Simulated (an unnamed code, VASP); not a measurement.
# Hf2CF2: VASP beside the unnamed code, part 2 of 2

Aim: how closely do two programs agree when they are given the same cell, functional and k mesh? The cell is taken from a series of runs on this material, whose earlier steps may have relaxed, scaled, displaced or heated it; both programs get it as it stands.

VASP 6.6.1 and the unnamed code.

So far: Set-up; VASP: zone-centre phonons, PBE.

## Step 2: VASP: zone-centre phonons, PBE (continued)

Level of this step: PBE; plane waves and PAW (C, Hf_pv, F) (VASP).

Numbers of over 12 decimals in the logs are rounded to 6 here.

Parts of OUTCAR (step 2):

```text
ion  position               nearest neighbor table
   1  0.000  0.000  0.301-   3 2.24   2 2.24   3 2.24   2 2.24   3 2.24   2 2.24
   2  0.333  0.667  0.337-   1 2.24   1 2.24   1 2.24   4 2.32   4 2.32   4 2.32   3 3.05   3 3.05
                             3 3.05
   3  0.667  0.333  0.265-   1 2.24   1 2.24   1 2.24   5 2.32   5 2.32   5 2.32   2 3.05   2 3.05
                             2 3.05
   4  0.667  0.333  0.378-   2 2.32   2 2.32   2 2.32
   5  0.333  0.667  0.224-   3 2.32   3 2.32   3 2.32

  LATTYP: Found a hexagonal cell.
 ALAT       =     3.2752131515
 C/A-ratio  =    10.1367448359

 Subroutine GETGRP returns: Found 12 space group operations
 (whereof  6 operations were pure point group operations)

The static configuration has the point symmetry C_3v.
 The point group associated with its full space group is D_3d.

 Found     19 irreducible k-points:

   k-points           NKPTS =     19   k-points in BZ     NKDIM =     19   number of bands    NBANDS=     25

   dimension x,y,z NGX =    28 NGY =   28 NGZ =  270
   dimension x,y,z NGXF=    56 NGYF=   56 NGZF=  540

   ENCUT  =  600.0 eV  44.10 Ry    6.64 a.u.   6.54  6.54 66.31*2*pi/ulx,y,z

   NELECT =      38.0000    total number of electrons

 k-points in reciprocal lattice and weights: Automatic mesh
   0.00000000  0.00000000  0.00000000       0.007
   0.08333333 -0.00000000  0.00000000       0.042
   0.16666667  0.00000000  0.00000000       0.042
   0.25000000 -0.00000000  0.00000000       0.042
   0.33333333 -0.00000000  0.00000000       0.042
   0.41666667 -0.00000000  0.00000000       0.042
   0.50000000 -0.00000000  0.00000000       0.021
   0.08333333  0.08333333  0.00000000       0.042
   0.16666667  0.08333333  0.00000000       0.083
[...]
0.33333333  0.25000000  0.00000000       0.083
   0.33333333  0.33333333  0.00000000       0.014

 average (electrostatic) potential at core
       1 -56.3745       2 -44.8221       3 -44.8221       4 -83.8582       5 -83.8582

  Total       -0.7094423     -0.7094423     -0.7768710      0.0000000      0.0000000     -0.0000000
  in kB       -3.6853592     -3.6853592     -4.0356328      0.0000000      0.0000000     -0.0000000
  external PRESSURE =      -3.8021171 kB  Pullay stress =       0.0000000 kB

  energy-cutoff  :      600.00
  volume of cell :      308.42
      direct lattice vectors                 reciprocal lattice vectors
     3.275213152  0.000000000  0.000000000     0.305323640  0.176278686  0.000000000
    -1.637606576  2.836417792  0.000000000     0.000000000  0.352557371  0.000000000
     0.000000000  0.000000000 33.200000000     0.000000000  0.000000000  0.030120482

 POSITION                                       TOTAL-FORCE (eV/Angst)
 -----------------------------------------------------------------------------------
      0.00000      0.00000     10.00000         0.000000     -0.000000     -0.000000
     -0.00000      1.89095     11.19969         0.000000     -0.000000     -0.002826
      1.63761      0.94547      8.80031         0.000000      0.000000      0.002826
      1.63761      0.94547     12.55162        -0.000000      0.000000     -0.125652
     -0.00000      1.89095      7.44838         0.000000     -0.000000      0.125652
 -----------------------------------------------------------------------------------
    total drift:                               -0.000000     -0.000000     -0.000098

 Eigenvectors and eigenvalues of the dynamical matrix
 ----------------------------------------------------

   1 f  =   19.830931 THz   124.601416 2PiTHz  661.488665 cm-1    82.014105 meV
             X         Y         Z           dx          dy          dz
      0.000000  0.000000 10.000000    -0.748837    0.639931    0.000000
     -0.000000  1.890945 11.199687     0.090411   -0.077262    0.000000
      1.637607  0.945473  8.800313     0.090411   -0.077262   -0.000000
      1.637607  0.945473 12.551624     0.020430   -0.017459   -0.000000
     -0.000000  1.890945  7.448376     0.020430   -0.017459   -0.000000

   2 f  =   19.830931 THz   124.601416 2PiTHz  661.488665 cm-1    82.014105 meV
             X         Y         Z           dx          dy          dz
      0.000000  0.000000 10.000000    -0.639931   -0.748837    0.000000
     -0.000000  1.890945 11.199687     0.077262    0.090411   -0.000000
      1.637607  0.945473  8.800313     0.077262    0.090411    0.000000
      1.637607  0.945473 12.551624     0.017459    0.020430   -0.000000
     -0.000000  1.890945  7.448376     0.017459    0.020430    0.000000

   3 f  =   17.784881 THz   111.745703 2PiTHz  593.239775 cm-1    73.552325 meV
             X         Y         Z           dx          dy          dz
      0.000000  0.000000 10.000000    -0.000000   -0.000000    0.980191
     -0.000000  1.890945 11.199687     0.000000    0.000000   -0.136819
      1.637607  0.945473  8.800313     0.000000    0.000000   -0.136819
      1.637607  0.945473 12.551624     0.000000   -0.000000    0.029889
     -0.000000  1.890945  7.448376    -0.000000   -0.000000    0.029889

   4 f  =   11.504317 THz    72.283757 2PiTHz  383.742717 cm-1    47.578012 meV
             X         Y         Z           dx          dy          dz
      0.000000  0.000000 10.000000     0.000000    0.000000    0.098751
     -0.000000  1.890945 11.199687    -0.000000    0.000000    0.206803
      1.637607  0.945473  8.800313    -0.000000    0.000000    0.206803
      1.637607  0.945473 12.551624     0.000000   -0.000000   -0.672575
     -0.000000  1.890945  7.448376     0.000000   -0.000000   -0.672575

   5 f  =   11.403920 THz    71.652943 2PiTHz  380.393830 cm-1    47.162803 meV
             X         Y         Z           dx          dy          dz
      0.000000  0.000000 10.000000     0.000000    0.000000   -0.000000
     -0.000000  1.890945 11.199687    -0.000000    0.000000    0.259531
      1.637607  0.945473  8.800313    -0.000000    0.000000   -0.259531
      1.637607  0.945473 12.551624     0.000000   -0.000000   -0.657757
     -0.000000  1.890945  7.448376     0.000000   -0.000000    0.657757

   6 f  =    6.037733 THz    37.936198 2PiTHz  201.397110 cm-1    24.970048 meV
             X         Y         Z           dx          dy          dz
      0.000000  0.000000 10.000000    -0.012140    0.010374    0.000000
     -0.000000  1.890945 11.199687    -0.165809    0.141694   -0.000000
      1.637607  0.945473  8.800313    -0.165809    0.141694    0.000000
      1.637607  0.945473 12.551624     0.511277   -0.436919   -0.000000
     -0.000000  1.890945  7.448376     0.511277   -0.436919    0.000000

   7 f  =    6.037733 THz    37.936198 2PiTHz  201.397110 cm-1    24.970048 meV
             X         Y         Z           dx          dy          dz
      0.000000  0.000000 10.000000    -0.010374   -0.012140    0.000000
     -0.000000  1.890945 11.199687    -0.141694   -0.165809   -0.000000
      1.637607  0.945473  8.800313    -0.141694   -0.165809    0.000000
      1.637607  0.945473 12.551624     0.436919    0.511277   -0.000000
     -0.000000  1.890945  7.448376     0.436919    0.511277    0.000000

   8 f  =    5.671804 THz    35.636993 2PiTHz  189.191005 cm-1    23.456684 meV
             X         Y         Z           dx          dy          dz
      0.000000  0.000000 10.000000     0.000000    0.000000    0.000000
     -0.000000  1.890945 11.199687     0.110640   -0.094549   -0.000000
      1.637607  0.945473  8.800313    -0.110640    0.094549    0.000000
      1.637607  0.945473 12.551624    -0.526050    0.449545   -0.000000
     -0.000000  1.890945  7.448376     0.526050   -0.449545    0.000000

   9 f  =    5.671804 THz    35.636993 2PiTHz  189.191005 cm-1    23.456684 meV
             X         Y         Z           dx          dy          dz
      0.000000  0.000000 10.000000     0.000000   -0.000000   -0.000000
     -0.000000  1.890945 11.199687    -0.094549   -0.110640    0.000000
      1.637607  0.945473  8.800313     0.094549    0.110640   -0.000000
      1.637607  0.945473 12.551624     0.449545    0.526050    0.000000
     -0.000000  1.890945  7.448376    -0.449545   -0.526050   -0.000000

  10 f  =    5.528252 THz    34.735032 2PiTHz  184.402637 cm-1    22.863003 meV
             X         Y         Z           dx          dy          dz
      0.000000  0.000000 10.000000    -0.000000    0.000000   -0.000000
     -0.000000  1.890945 11.199687     0.000000   -0.000000    0.657757
      1.637607  0.945473  8.800313    -0.000000    0.000000   -0.657757
      1.637607  0.945473 12.551624    -0.000000    0.000000    0.259531
     -0.000000  1.890945  7.448376     0.000000   -0.000000   -0.259531

  11 f  =    3.867699 THz    24.301470 2PiTHz  129.012554 cm-1    15.995511 meV
             X         Y         Z           dx          dy          dz
      0.000000  0.000000 10.000000     0.000000   -0.000000   -0.000000
     -0.000000  1.890945 11.199687    -0.526054    0.449541   -0.000000
      1.637607  0.945473  8.800313     0.526054   -0.449541   -0.000000
      1.637607  0.945473 12.551624    -0.110640    0.094548    0.000000
     -0.000000  1.890945  7.448376     0.110640   -0.094548   -0.000000

  12 f  =    3.867699 THz    24.301470 2PiTHz  129.012554 cm-1    15.995511 meV
             X         Y         Z           dx          dy          dz
      0.000000  0.000000 10.000000    -0.000000    0.000000    0.000000
     -0.000000  1.890945 11.199687    -0.449541   -0.526054    0.000000
      1.637607  0.945473  8.800313     0.449541    0.526054   -0.000000
      1.637607  0.945473 12.551624    -0.094548   -0.110640   -0.000000
     -0.000000  1.890945  7.448376     0.094548    0.110640   -0.000000

  13 f/i=    0.003231 THz     0.020302 2PiTHz    0.107783 cm-1     0.013363 meV
             X         Y         Z           dx          dy          dz
      0.000000  0.000000 10.000000    -0.000000    0.000000    0.171680
     -0.000000  1.890945 11.199687    -0.000000    0.000000    0.662203
      1.637607  0.945473  8.800313    -0.000000    0.000000    0.662203
      1.637607  0.945473 12.551624    -0.000000    0.000000    0.216217
     -0.000000  1.890945  7.448376    -0.000000    0.000000    0.216217

  14 f/i=    0.006356 THz     0.039937 2PiTHz    0.212018 cm-1     0.026287 meV
             X         Y         Z           dx          dy          dz
      0.000000  0.000000 10.000000     0.055576    0.162443    0.000000
     -0.000000  1.890945 11.199687     0.214304    0.626387    0.000000
      1.637607  0.945473  8.800313     0.214304    0.626387    0.000000
      1.637607  0.945473 12.551624     0.070159    0.205068    0.000000
     -0.000000  1.890945  7.448376     0.070159    0.205068    0.000000

  15 f/i=    0.006356 THz     0.039937 2PiTHz    0.212018 cm-1     0.026287 meV
             X         Y         Z           dx          dy          dz
      0.000000  0.000000 10.000000    -0.162443    0.055576   -0.000000
     -0.000000  1.890945 11.199687    -0.626387    0.214304   -0.000000
      1.637607  0.945473  8.800313    -0.626387    0.214304   -0.000000
      1.637607  0.945473 12.551624    -0.205068    0.070159   -0.000000
     -0.000000  1.890945  7.448376    -0.205068    0.070159   -0.000000

 ELASTIC MODULI CONTR FROM IONIC RELAXATION (kBar)
 Direction    XX          YY          ZZ          XY          YZ          ZX
 --------------------------------------------------------------------------------
 XX        -111.3755    -65.1712   -228.5707      0.0000     81.9256     -0.0000
 YY         -65.1712   -111.3755   -228.5707      0.0000    -81.9256      0.0000
 ZZ        -228.5707   -228.5707   -593.1221      0.0000      0.0000     -0.0000
 XY           0.0000      0.0000      0.0000    -23.1021      0.0000     78.5498
 YZ          81.9256    -81.9256      0.0000      0.0000   -295.7888      0.0000
 ZX          -0.0000      0.0000     -0.0000     78.5498      0.0000   -280.5884
 --------------------------------------------------------------------------------
```

Energies printed during the response cycles are not total energies of the cell. Harder data sets than Hf_pv exist (the GW ones), and pressures, volumes and forces can shift noticeably with them.

## Step 3: unnamed code: zone-centre phonons, PBE

The unnamed code runs on its default PAW (the set named soft_2) files.

The same cell, functional, mesh and smearing now go to the unnamed code, which takes its cutoff from its data sets.

input.yaml

```yaml
crystal:
  lattice:
    - [3.2752131515, 0.0, 0.0]
    - [-1.6376065758, 2.836417792, 0.0]
    - [0.0, 0.0, 33.2]
  atoms:
    - { symbol: C, position: [0.0, 0.0, 0.3012048193] }
    - { symbol: Hf, position: [0.3333333333, 0.6666666667, 0.3373399611] }
    - { symbol: Hf, position: [0.6666666667, 0.3333333333, 0.2650696774] }
    - { symbol: F, position: [0.6666666667, 0.3333333333, 0.3780609713] }
    - { symbol: F, position: [0.3333333333, 0.6666666667, 0.2243486672] }
  periodic: [true, true, false]
kpoints:
  mp_grid: { grid: [12, 12, 1] }
hamiltonian:
  xc: pbe
scf:
  occupations: { method: methfessel_paxton, width: 0.2 }
output:
  eigenvalues: true
phonons:
  method: dfpt
```

Launch:

```console
> dft run input.yaml --threads 4 --pin off --max-ram 14336MiB --backend cpu --events-out ev --progress --plain --runs-dir out
```

What it wrote:

```text
Warning: crystal.symmetry: narrowed to the stabiliser of the run's FFT grids — unitary ops 12 → 6. A phonons.method: dfpt run fills in the rows of the dynamical matrix that it does not solve by its symmetry operations, which is exact only for operations that map its FFT grids onto themselves: filled in by any other, the frequencies could depend on the order in which like atoms are typed, or, by more than the grids' own error, on where the crystal sits among the grids' points. Excluded: 6 operations. The run can therefore solve more perturbations, solve them on more k-points, or both, and cost more. [rest of the remark cut]
Engine: dft, aarch64-unknown-linux-gnu
Pseudopotentials: kind: paw
Pseudopotential: C, paw, valence charge 4, recommended cutoff 420 eV (normal), C.paw
Pseudopotential: Hf, paw, valence charge 26, recommended cutoff 420 eV (normal), Hf.paw
Pseudopotential: F, paw, valence charge 7, recommended cutoff 420 eV (normal), F.paw
Functional definition: PBE
  parameter kappa = 0.804
  parameter beta = 0.066725
  exchange = pbe_x(kappa = kappa, mu = beta*pi^2/3)
  correlation = pbe_c(beta = beta)
Crystal: 5 atoms, lattice volume = 308.424 Å³
Basis set: ecut = 420 eV, 6159 PW (Γ), exchange–correlation on 48×48×450 points (8 copies of the dense FFT grid, shifted against one another)
Bands: 42, of which v1, the nominal top of the filled ones, is band 35 counted from 1 (34 counted from 0)
Symmetry: 12 space group operations
k-points: 43 of 144 (irreducible under 2 space group operations, time reversal used)
Non-local potential: C, projectors of the file, l = 0: 2, l = 1: 2, l = 2: 1
Non-local potential: Hf, projectors of the file, l = 0: 3, l = 1: 2, l = 2: 2, l = 3: 3
Non-local potential: F, projectors of the file, l = 0: 2, l = 1: 2, l = 2: 1
PAW form: soft (Blöchl's): semilocal exchange-correlation on the pseudo side does not see the compensation charge
PAW one-centre angular grid: C, 110 points (default); XC on 64 Gauss nodes
PAW one-centre angular grid: Hf, 590 points (default); XC on 64 Gauss nodes
PAW one-centre angular grid: F, 110 points (default); XC on 64 Gauss nodes
Initial density: superposition of atomic densities (neutral atoms: chi_scale 0, normalization atom), corrected by the library's trained network
Initial wavefunctions: pseudopotential atomic-orbital guess
Functional: x = pbe(κ = 0.804, μ = 0.219515), c = pbe(β = 0.066725)
SCF iter   1: F=—  HF=-33315.664258 eV  |F-HF|=—  |Δ(HF+E_count)|=         —  Δρ=3.84e-3  dr2=4.37e-2  ethr=1.77e-3  ⟨swp⟩=9.4  Hψ=9588  notcnv=0
preconditioner: auto → LDOS  [metal: Δε(μ)=0.052 eV  Ē_g=17.759 eV  σ=0.200 eV  W_gap=0.22  n_scr=22 (ndim 8)  ℏωp=17.2 eV  f_vac=0.779  D(μ)=1.31/eV (n_scr^D=8)  β→1.0]
SCF iter   2: F=—  HF=-33315.665574 eV  |F-HF|=—  |Δ(HF+E_count)|=   1.32e-3  S|Δr|=    0.00e0  Δρ=3.97e-3  dr2=3.40e-2  ethr=6.24e-5  ⟨swp⟩=3.7  Hψ=5259  notcnv=0  defer=55
SCF iter   3: F=—  HF=-33315.656654 eV  |F-HF|=—  |Δ(HF+E_count)|=   8.92e-3  S|Δr|=    0.00e0  Δρ=5.92e-4  dr2=1.16e-3  ethr=4.86e-5  ⟨swp⟩=2.7  Hψ=3082  notcnv=0  defer=55
SCF iter   4: F=—  HF=-33315.656367 eV  |F-HF|=—  |Δ(HF+E_count)|=   2.88e-4  S|Δr|=    0.00e0  Δρ=1.03e-4  dr2=2.57e-5  ethr=1.66e-6  ⟨swp⟩=4.3  Hψ=4891  notcnv=0  defer=55
SCF iter   5: F=—  HF=-33315.656377 eV  |F-HF|=—  |Δ(HF+E_count)|=   9.73e-6  S|Δr|=    0.00e0  Δρ=5.15e-5  dr2=6.62e-6  ethr=3.68e-8  ⟨swp⟩=3.8  Hψ=4866  notcnv=0  defer=55
SCF iter   6: F=—  HF=-33315.656375 eV  |F-HF|=—  |Δ(HF+E_count)|=   1.44e-6  S|Δr|=    0.00e0  Δρ=1.82e-5  dr2=1.14e-6  ethr=9.45e-9  ⟨swp⟩=2.9  Hψ=3897  notcnv=0  defer=55
SCF iter   7: F=—  HF=-33315.656196 eV  |F-HF|=—  |Δ(HF+E_count)|=   1.79e-4  S|Δr|=    0.00e0  Δρ=7.59e-6  dr2=1.36e-7  ethr=1.63e-9  ⟨swp⟩=3.4  Hψ=4390  notcnv=0  defer=5
SCF iter   8: F=—  HF=-33315.656196 eV  |F-HF|=—  |Δ(HF+E_count)|=   1.93e-7  S|Δr|=    0.00e0  Δρ=1.88e-6  dr2=8.64e-9  ethr=1.95e-10  ⟨swp⟩=3.0  Hψ=3894  notcnv=0  defer=5
SCF iter   9: F=—  HF=-33315.656197 eV  |F-HF|=—  |Δ(HF+E_count)|=   3.90e-8  S|Δr|=    0.00e0  Δρ=6.01e-7  dr2=5.53e-10  ethr=1.23e-11  ⟨swp⟩=3.7  Hψ=3934  notcnv=0  defer=5
SCF iter  10: F=—  HF=-33315.656197 eV  |F-HF|=—  |Δ(HF+E_count)|=   2.01e-8  S|Δr|=    0.00e0  Δρ=1.87e-7  dr2=6.21e-11  ethr=1.00e-12  ⟨swp⟩=3.2  Hψ=4055  notcnv=0  defer=5
SCF iter  11: F=-33315.656197 eV  HF=-33315.656197 eV  |F-HF|=4.37e-11  |Δ(HF+E_count)|=   1.27e-9  S|Δr|=    0.00e0  Δρ=2.68e-8  dr2=8.81e-13  ethr=1.00e-12  ⟨swp⟩=22.2  Hψ=16680  notcnv=0
SCF 1 converged in 11 iterations: F = -33315.656197 eV  dr2 = 8.81e-13
  greatest PAW one-centre occupation: 0.998 electrons in one spin orbital (limit 2), on the Hf atom at site 2 (counted from 0), in its partial waves of l = 0
DFPT response loops at Γ: preconditioner auto → none (partly filled bands, converged f_vac=0.781); β = 0.50; Broyden in place of MSR1
SCF converged after 11 iterations
Stability not checked: this state was not tested for a lower state beside it, because cold or Methfessel-Paxton smearing, or corrected tetrahedra, fill the levels in a way that the test cannot read (fill_not_monotonic; see scf.lower_state_search)
Free energy (F): -33315.656197 eV
Harris-Foulkes:  -33315.656197 eV  (|F-HF|=4.37e-11)
Internal energy: -33315.654307 eV  (E = F + TS)
E sigma→0 (E₀):  -33315.655724 eV
Entropy (-TS):   -0.001889 eV (-0.378 meV/atom)
Fermi energy:    -3.726090 eV
--- Per-component energies (eV) ---
  E_band       = -1484.393118
  E_kinetic    = 1350.802038
  E_local      = -319733.683055  (includes V_loc(G=0)·N_el)
  E_nonlocal   = -2314.791318
  E_hartree    = 158650.496122
  E_xc         = -809.007418
  E_vxc        = -798.490824  (∫ρ·V_xc dr)
  E_paw        = -14353.863428  (= ΣΔE_a)
  E_vpaw       = 2710.773672  (= ΣTr[D̂ρ^β])
  E_aug_tail   = 0.004098  (compensation charges beyond the density's cutoff)
  E_ewald      = 143894.388653
  E_smearing   = -0.001889  (= −TS)
  E_closure    = -0.000000  (closes the sum)
  Σ components = -33315.656197   (vs F -33315.656197, Δ=0.00e0)
--- Band table (eV; the first three rows and the last of 43) ---
  k-point 0: bands = [... 31 lower, -8.5673, -7.1006, -7.1006, -3.4713, -3.4713, -3.0701, -2.2703, -2.1639, ... 3 higher]
  k-point 1: bands = [... 31 lower, -8.4922, -7.3412, -7.1190, -3.7832, -3.3094, -3.0220, -2.0566, -2.0227, ... 3 higher]
  k-point 2: bands = [... 31 lower, -8.3188, -7.8371, -7.1524, -4.3936, -2.8758, -2.8454, -1.9001, -1.6916, ... 3 higher]
  k-point 42: bands = [... 31 lower, -8.6360, -8.0691, -7.5560, -3.7587, -3.7150, -0.7750, -0.7096, -0.6865, ... 3 higher]
  ° read free of the cell's end (the report's vacuum.weakly_bound_levels)
--- Phonons (Γ-DFPT): 10 representative perturbations + reference, on 43 of 144 k-points (Σ response iterations 53) ---
  ASR residual: 3.253e-5 → 0.000e0 eV/Å²; symmetrization residual: 7.736e-6 eV/Å²
  The last average, over the group as it would stand without the narrowing to the FFT grids, took up to 4.992e-7 eV/Å² of the zone centre's force constants
  ASR residual per site (eV/Å²): 3.25e-5 1.95e-5 1.97e-5 1.74e-5 1.80e-5
  Γ frequencies (cm⁻¹): 0.00 0.00 0.00 129.28 129.28 185.20 193.89 193.89 207.06 207.06 385.68 385.81 592.62 661.22 661.22
  non-analytic LO–TO correction: not included (Born effective charges unavailable; polar crystals: no LO–TO splitting at Γ)
```

It took 2.8 min on 4 threads of Arm Neoverse V2, shared host; peak memory 2 GiB.

## Step 4: Side by side

Known differences besides the potentials themselves: the unnamed code cuts the interaction across the vacuum, VASP repeats the sheet without a dipole correction; the data sets hold 70 valence electrons in the unnamed code (on its default PAW (the set named soft_2) files) and 38 in VASP; the cutoff is 420 eV in the unnamed code and 600 eV in VASP. Total energies have different zeros and are not compared.

Compared:

```csv
quantity,unnamed code,VASP,difference
optical mode 1 to 2 (cm⁻¹),129.3,129.0,+0.21 %
optical mode 3 (cm⁻¹),185.2,184.4,+0.43 %
optical mode 4 to 5 (cm⁻¹),193.9,189.2,+2.48 %
optical mode 6 to 7 (cm⁻¹),207.1,201.4,+2.81 %
optical mode 8 (cm⁻¹),385.7,380.4,+1.39 %
optical mode 9 (cm⁻¹),385.8,383.7,+0.54 %
optical mode 10 (cm⁻¹),592.6,593.2,-0.10 %
optical mode 11 to 12 (cm⁻¹),661.2,661.5,-0.04 %
```

Modes are paired by rising frequency, not by their patterns, so a pair may set unlike modes beside each other; they are those without the splitting of longitudinal modes. Where the cell holds vacuum, a pressure given here is an average over it and none of the material.

## Step 5: Outcome

- r.m.s. difference of the optical zone-centre modes, each program's sorted by frequency (zone-centre phonons, PBE): 3.4 cm⁻¹
- difference in optical mode 6 to 7 (zone-centre phonons, PBE): +2.8 %

**Reading.** The r.m.s. difference of the optical zone-centre modes, each program's sorted by frequency is 3.4 cm⁻¹ (zone-centre phonons, PBE). The data sets hold unlike numbers of valence electrons (70 in the unnamed code and 38 in VASP), so part of the differences may come from the potentials. Among the rows given in per cent, the largest difference of the zone-centre phonons, PBE pair is in optical mode 6 to 7, +2.8 %. How closely two codes agree says nothing of how well the functional describes the real material.

[Lines on the potential files, build, host, timing and source positions are cut from VASP's logs without a mark.]

[Logs are printed without paths, hosts, clocks, repeated set-up lines and the standing remarks that a program may print on its own settings, such as how far it seeks lower states.]

[Hosts, paths, dates, database ids (printed as entryN), source tags and the programs' standing remarks are cut or masked in the printed files.]

[VASP runs that did not converge can be left out without a line of their own.]
